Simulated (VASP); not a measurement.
# B2Pt (Fd-3m) in VASP: optical spectrum with r2SCAN

Aim: the optical spectrum of B2Pt with r2SCAN.

Everything below comes from runs of VASP 6.6.1. Logs are shortened: lines on timing, memory, paths and dates and some standing lists are left out, and cuts for length are marked.

## 1. The undisturbed crystal

Symmetry: Fd-3m, No. 227, cubic system. The conventional cell has a = 6.469 Å, b = 6.469 Å, c = 6.469 Å, α = 90.00°, β = 90.00°, γ = 90.00°. B (site symmetry -3m) has 6 B at 2.29 Å as nearest neighbours. Pt (site symmetry -43m) has 12 B at 2.68 Å and 4 Pt at 2.80 Å as nearest neighbours.

The cell was built by a generator and needn't be a form met in nature.

## 2. Optical spectrum, r2SCAN (cell strained at random at fixed volume)

The input, INCAR:

```
PREC = Accurate
ENCUT = 500
EDIFF = 1E-6
ISMEAR = -1
SIGMA = 0.05
LREAL = F
LASPH = T
NELM = 100
ALGO = Normal
ISIF = 2
LWAVE = F
LCHARG = F
METAGGA = R2SCAN
LMIXTAU = T
LOPTICS = T
NBANDS = 28
NEDOS = 1000
CSHIFT = 0.1
ADDGRID = T
```

The input, KPOINTS:

```
Automatic mesh
0
Gamma
  7 7 7
```

The input, POSCAR:

```
B2Pt
1.0
    0.0247200000      3.2193880000      3.2567610000
    3.3148500000      0.0403590000      3.2411220000
    3.3027550000      3.1916550000      0.0524540000
B Pt
4 2
Direct
    0.1250000000      0.1250000000      0.1250000000
    0.6250000000      0.1250000000      0.1250000000
    0.1250000000      0.1250000000      0.6250000000
    0.1250000000      0.6250000000      0.1250000000
    0.5000000000      0.5000000000      0.5000000000
    0.7500000000      0.7500000000      0.7500000000
```

Potentials or basis: VASP PAW PBE potentials, release 54 (B, Pt).

Started as:

```bash
$ cat potpaw_PBE.54/B/POTCAR potpaw_PBE.54/Pt/POTCAR > POTCAR
$ mpirun -np 1 vasp_std > vasp.out
```

OUTCAR:

```text
PREC = Accurate
   ENCUT = 500
   EDIFF = 1E-6
   ISMEAR = -1
   LREAL = F
   LASPH = T
   NELM = 100
   ISIF = 2
   METAGGA = R2SCAN

 ion  position               nearest neighbor table
   1  0.125  0.125  0.125-   6 2.64   5 2.64   5 2.65   6 2.65   6 2.71   5 2.71
   2  0.625  0.125  0.125-   6 2.64   5 2.64   6 2.67   5 2.67   5 2.74   6 2.74
   3  0.125  0.125  0.625-   6 2.66   5 2.66   6 2.70   5 2.70   5 2.72   6 2.72
   4  0.125  0.625  0.125-   5 2.67   6 2.67   6 2.68   5 2.68   5 2.71   6 2.71
   5  0.500  0.500  0.500-   1 2.64   2 2.64   1 2.65   3 2.66   2 2.67   4 2.67   4 2.68   3 2.70
                             4 2.71   1 2.71   3 2.72   2 2.74   6 2.78   6 2.79   6 2.81   6 2.84
   6  0.750  0.750  0.750-   1 2.64   2 2.64   1 2.65   3 2.66   2 2.67   4 2.67   4 2.68   3 2.70
                             4 2.71   1 2.71   3 2.72   2 2.74   5 2.78   5 2.79   5 2.81   5 2.84

  LATTYP: Found a triclinic cell.
 ALAT       =    11.8893667859
 B/A-ratio  =     0.3770701854
 C/A-ratio  =     0.5545291012
 COS(alpha) =     0.0053233473
 COS(beta)  =     0.2802191100
 COS(gamma) =     0.9419021221

  Lattice vectors:

 A1 = (  -3.3143200000,   9.4816210000,  -6.3616970000)
 A2 = (  -0.0120950000,   3.1512960000,  -3.1886680000)
 A3 = (  -6.5928850000,  -0.0126260000,  -0.0368150000)

Analysis of symmetry for initial positions (statically):
=====================================================================
 Subroutine PRICEL returns:
 Original cell was already a primitive cell.

 Routine SETGRP: Setting up the symmetry group for a
 triclinic supercell.

 Subroutine GETGRP returns: Found  2 space group operations
 (whereof  1 operations were pure point group operations)
 out of a pool of  2 trial point group operations.

The static configuration has the point symmetry C_1 .
 The point group associated with its full space group is S_2 .

Analysis of symmetry for dynamics (positions and initial velocities):
=====================================================================
 Subroutine PRICEL returns:
 Original cell was already a primitive cell.

 Routine SETGRP: Setting up the symmetry group for a
 triclinic supercell.

 Subroutine GETGRP returns: Found  2 space group operations
 (whereof  1 operations were pure point group operations)
 out of a pool of  2 trial point group operations.

The dynamic configuration has the point symmetry C_1 .
 The point group associated with its full space group is S_2 .

 Subroutine INISYM returns: Found  2 space group operations
 (whereof  1 operations are pure point group operations),
 and found     1 'primitive' translations

----------------------------------------------------------------------------------------

                                     Primitive cell

  volume of cell :      67.6689

  direct lattice vectors                    reciprocal lattice vectors
     0.024720000  3.219388000  3.256761000    -0.152838749  0.155621838  0.154377646
     3.314850000  0.040359000  3.241122000     0.151112128 -0.158935507  0.155964645
     3.302755000  3.191655000  0.052454000     0.152255961  0.158352767 -0.157691266

  length of vectors
     4.579471846  4.636241063  4.593212781     0.267227052  0.269110277  0.270414519

  position of ions in fractional coordinates (direct lattice)
     0.125000000  0.125000000  0.125000000
     0.625000000  0.125000000  0.125000000
     0.125000000  0.125000000  0.625000000
     0.125000000  0.625000000  0.125000000
     0.500000000  0.500000000  0.500000000
     0.750000000  0.750000000  0.750000000

  ion indices of the primitive-cell ions
   primitive index   ion index
                 1           1
                 2           2
                 3           3
                 4           4
                 5           5
                 6           6

----------------------------------------------------------------------------------------

 KPOINTS: Automatic mesh

Automatic generation of k-mesh.
 Grid dimensions read from file:
[... 53 lines left out ...]
   NGX,Y,Z   is equivalent  to a cutoff of  13.07, 12.91, 13.03 a.u.
   NGXF,Y,Z  is equivalent  to a cutoff of  26.14, 25.82, 26.06 a.u.
 SYSTEM =  unknown system
   PREC   = accura    normal or accurate (medium, high low for compatibility)
   ISTART =      0    job   : 0-new  1-cont  2-samecut
   ICHARG =      2    charge: 1-file 2-atom 10-const
   ISPIN  =      1    spin polarized calculation?
   LNONCOLLINEAR =      F non collinear calculations
   LSORBIT =      F    spin-orbit coupling
   LASPH  =      T    aspherical Exc in radial PAW
   ENCUT  =  500.0 eV  36.75 Ry    6.06 a.u.   8.35  8.45  8.37*2*pi/ulx,y,z
   NELM   =    100;   NELMIN=  2; NELMDL= -5     # of ELM steps
   EDIFF  = 0.1E-05   stopping-criterion for ELM
   LREAL  =      F    real-space projection
   EDIFFG = 0.1E-04   stopping-criterion for IOM
   NSW    =      0    number of steps for IOM
   IBRION =     -1    ionic relax: 0-MD 1-quasi-New 2-CG
   NFREE  =      0    steps in history (QN), initial steepest desc. (CG)
   ISIF   =      2    stress and relaxation
   ISYM   =      2    0-nonsym 1-usesym 2-fastsym
   POTIM  = 0.5000    time-step for ionic-motion
   TEBEG  =    0.0;   TEEND  =   0.0 temperature during run
   PSTRESS=    0.0 pullay stress
   NELECT =      32.0000    total number of electrons
   NUPDOWN=      -1.0000    fix difference up-down
   EMIN   =  10.00;   EMAX   =-10.00  energy-range for DOS
   EFERMI =   0.00;   METHOD = LEGACY
   ISMEAR =    -1;   SIGMA  =   0.05  broadening in eV -4-tet -1-fermi 0-gaus
   EFERMI_NEDOS =   21; number of points for ismear=-14 and -15
   IALGO  =     38    algorithm
   IMIX   =      4    mixing-type and parameters
     AMIX     =   0.40;   BMIX     =  1.00
     AMIX_MAG =   1.60;   BMIX_MAG =  1.00
  volume/ion in A,a.u.               =      11.28        76.11
  Fermi-wavevector in a.u.,A,eV,Ry     =   1.275445  2.410242 22.133423  1.626761
  Thomas-Fermi vector in A             =   2.408157
   LORBIT       =      0    0 simple, 1 ext, 2 COOP (PROOUT), +10 PAW based schemes
   METAGGA = R2SCAN    functional components
   LHFCALC =     F    Hartree Fock is set to
   AEXX    =    0.0000 exact exchange contribution
   IVDW    =     0    specifies the selected vdW correction
   LEPSILON=     F    determine dielectric tensor
   LRPA    =     F    only Hartree local field effects (RPA)
 non-spin polarized calculation
  energy-cutoff  :      500.00
  volume of cell :       67.67
 maximum number of plane-waves:      1741
 NGX is ok and might be reduce to    36
   NGX = 17   NGY = 17   NGZ = 17

 number of electron      32.0000000 magnetization

 Free energy of the ion-electron system (eV)
  ---------------------------------------------------
  ext. energy  EPLUGINS =         0.00000000
  ---------------------------------------------------
  free energy    TOTEN  =      -123.58416969 eV

  energy without entropy =     -123.55539208  energy(sigma->0) =     -123.56978088

 E-fermi :   8.3499     XC(G=0): -13.2406

 val. band max:        8.3493101140   @ k =  -0.1429  -0.1429   0.1429
 cond. band min:       8.3523720262   @ k =  -0.0000   0.1429   0.2857
 fundamental gap:      0.0030619122
 Fermi energy:         8.3499473872

 k-point     1 :       0.0000    0.0000    0.0000
  band No.  band energies     occupation
      1      -5.8297      2.00000
      2       1.5787      2.00000
      3       1.8634      2.00000
      4       1.9305      2.00000
      5       2.2089      2.00000
      6       2.2342      2.00000
[... 733 lines left out ...]
     27      15.9339      0.00000
     28      17.5486      0.00000

 [... further k-points ...]
[... 5 lines left out ...]
  --------------------------------------------------------------------------------------
  -------------------------------------------------------------------------------------
  Total       -9.6524929    -15.1656210    -13.2059661      0.2680797      1.3113861      0.5956146
  in kB     -228.5394166   -359.0722321   -312.6740226      6.3472497     31.0493274     14.1022023
  external PRESSURE =    -300.0952238 kB  Pullay stress =       0.0000000 kB

 VOLUME and BASIS-vectors are now :
 -----------------------------------------------------------------------------
  energy-cutoff  :      500.00
  volume of cell :       67.67
      direct lattice vectors                 reciprocal lattice vectors
     0.024720000  3.219388000  3.256761000    -0.152838749  0.155621838  0.154377646
     3.314850000  0.040359000  3.241122000     0.151112128 -0.158935507  0.155964645
     3.302755000  3.191655000  0.052454000     0.152255961  0.158352767 -0.157691266

 POSITION                                       TOTAL-FORCE (eV/Angst)
 -----------------------------------------------------------------------------------
      0.83029      0.80643      0.81879         0.000000      0.000000      0.000000
      0.84265      2.41612      2.44717         0.000000      0.000000     -0.000000
      2.48167      2.40225      0.84502         0.000000      0.000000     -0.000000
      2.48772      0.82660      2.43935        -0.000000      0.000000     -0.000000
      3.32116      3.22570      3.27517         0.380056      0.191903      0.047011
      4.98174      4.83855      4.91275        -0.380056     -0.191903     -0.047011
 -----------------------------------------------------------------------------------
    total drift:                                0.000000      0.000000      0.000000

  FREE ENERGIE OF THE ION-ELECTRON SYSTEM (eV)
  ---------------------------------------------------
  free  energy   TOTEN  =      -123.5841696895 eV

  energy  without entropy=     -123.5553920779  energy(sigma->0) =     -123.56978088

 electrical conductivity sigma (Mega S m-1) (frequency dependency in vasprun.xml)
  --------------------------------------------------------------------------------------
       0.054       0.001       0.004
       0.001       0.085       0.015
       0.004       0.015       0.081

  frequency dependent IMAGINARY DIELECTRIC FUNCTION (independent particle, no local field effects) density-density
     E(ev)      X         Y         Z        XY        YZ        ZX
  --------------------------------------------------------------------------------------------------------------
     0.00000     0.00000     0.00000     0.00000     0.00000     0.00000     0.00000
     0.28867   178.94839   188.16187   204.66853   -19.05196     1.34367   -17.37368
     0.57734    95.92347    83.48075    87.47049    -3.60142    -2.86633    -6.18066
     0.86600    64.27194    52.63612    54.93013    -0.47460     6.55816    -0.57262
     1.15467    56.13056    46.13859    48.33636     0.16948    -0.28074     2.27316
     1.44334    50.51451    47.44648    49.38116     1.26343     8.17958     3.17323
[... 92 lines left out ...]
    28.28943     0.00362     0.00365     0.00364    -0.00002    -0.00004    -0.00004
    28.57810     0.00350     0.00352     0.00352    -0.00002    -0.00004    -0.00004

  frequency dependent      REAL DIELECTRIC FUNCTION (independent particle, no local field effects) density-density
     E(ev)        X           Y           Z          XY          YZ          ZX
  --------------------------------------------------------------------------------------------------------------
     0.00000   285.53901   344.70020   349.87221   -39.53405     8.33425   -37.37840
     0.28867   119.12983    69.84450    87.08782     6.55670    -7.07033     3.25722
     0.57734    17.41668     3.85802    -2.83829     4.84700    11.00367     5.15517
     0.86600    15.12663     8.80158    10.00832     3.90935    -2.01826     6.41887
     1.15467     6.92720    10.46136     9.70428     2.36371     3.07390     3.53573
     1.44334     4.27850     0.02972     2.31535     1.18348     0.73761     0.66989
[... 92 lines left out ...]
    28.28943     0.52011     0.51922     0.51927     0.00287     0.00391     0.00471
    28.57810     0.53038     0.52957     0.52959     0.00281     0.00382     0.00460

  frequency dependent IMAGINARY DIELECTRIC FUNCTION (independent particle, no local field effects) current-current
     E(ev)      X         Y         Z        XY        YZ        ZX
  --------------------------------------------------------------------------------------------------------------
     0.00000  2096.73797  2140.94940  2329.20862  -215.37876    67.98848  -172.56521
     0.28867   236.82648   192.34802   223.25739    -6.73073    -8.88002    -9.47759
     0.57734    95.29746    78.05273    78.28752    -1.64985     3.20447    -4.00513
     0.86600    66.63687    53.37490    56.21268     0.60714     5.12781     1.22710
     1.15467    56.34230    47.66390    49.59382     0.65139     0.49455     2.94796
     1.44334    50.80917    46.83936    49.29609     1.45216     8.28571     3.24382
[... 92 lines left out ...]
    28.28943     0.00022     0.00025     0.00024    -0.00000    -0.00001    -0.00001
    28.57810     0.00021     0.00023     0.00022    -0.00000    -0.00001    -0.00001

  frequency dependent      REAL DIELECTRIC FUNCTION (independent particle, no local field effects) current-current
     E(ev)        X           Y           Z          XY          YZ          ZX
  --------------------------------------------------------------------------------------------------------------
     0.00000    37.43977   -25.99556   -15.10234    24.63923   -12.72127    16.76540
     0.28867   -18.22974   -41.69312   -47.08681    12.22907    -4.22244     8.30901
     0.57734    -8.15455   -11.66929   -19.07532     3.73316    12.63723     5.34653
     0.86600     3.90728     2.63764     3.03561     2.92886    -3.82767     5.44473
     1.15467    -1.11441     5.56150     4.29354     1.81354     3.56255     2.51734
     1.44334    -1.88723    -5.22695    -3.27798     0.62146    -0.79076    -0.21351
[... 92 lines left out ...]
    28.28943     0.52327     0.52448     0.52419     0.00203     0.00408     0.00389
    28.57810     0.53347     0.53472     0.53441     0.00199     0.00398     0.00380
```

Run time: 12 min. Hardware: 1 thread of Intel Xeon Platinum 8488C (Sapphire Rapids), shared host; peak memory 0.83 GiB.

Results:

```
Free energy            : -123.5842 eV
Pressure               : -30.0 GPa
Largest force          : 0.428 eV/Å
Band gap on the k mesh : none (metal or under the smearing width)
```

Forces on the atoms (eV/Å):
```
B    0.000  0.000  0.000
B    0.000  0.000  0.000
B    0.000  0.000  0.000
B    0.000  0.000  0.000
Pt   0.380  0.192  0.047
Pt  -0.380 -0.192 -0.047
```

Levels at points of the mesh, in eV from the Fermi level:
| k point | band 13 | band 14 | band 15 | band 16 | band 17 | band 18 | band 19 | band 20 |
| --- | --- | --- | --- | --- | --- | --- | --- | --- |
| (0.00, 0.00, 0.00) | -1.19 | -1.06 | -1.02 | -0.67 | 0.63 | 0.79 | 0.89 | 2.84 |

Dielectric function (mean over the directions given):
```tsv
energy (eV)	real part	imaginary part
0.26	117.28	196.63
0.87	11.31	57.28
1.56	-3.66	44.78
2.25	-6.24	24.67
2.94	-7.06	13.57
3.64	1.61	10.23
4.24	1.76	10.08
4.94	4.19	13.24
5.63	-2.66	15.96
6.32	-6.84	10.48
7.01	-5.91	7.95
7.71	-5.44	5.59
8.31	-5.30	4.92
9.01	-4.66	3.65
9.70	-4.18	2.49
10.39	-3.89	1.77
11.08	-3.13	1.36
11.78	-2.64	0.89
12.38	-2.27	0.61
13.08	-1.86	0.37
13.77	-1.42	0.30
14.46	-1.21	0.26
15.16	-0.97	0.18
15.85	-0.75	0.11
16.45	-0.59	0.11
17.15	-0.44	0.11
17.84	-0.32	0.07
18.53	-0.21	0.08
19.23	-0.15	0.09
19.92	-0.05	0.04
```

Caveat: spectra need much finer meshes, so this one isn't converged; independent-particle spectra lack excitons; the intraband (Drude) part of a metal's response may be missing; the PAW data sets were made with another functional, which shifts forces and pressure a little. The run has no spin-orbit coupling, so splittings on Pt are missing.

## 3. The reference run

An earlier run on the cell as given: functional PBE; potentials or basis VASP PAW PBE potentials, release 64 (B, Pt); cutoff 520 eV; k mesh 7 × 7 × 7; occupations fermi-dirac, width 0.05 eV; no spin polarisation.

* Pressure: -27.6 GPa
* Band gap on the k mesh: none (metal or under the smearing width)
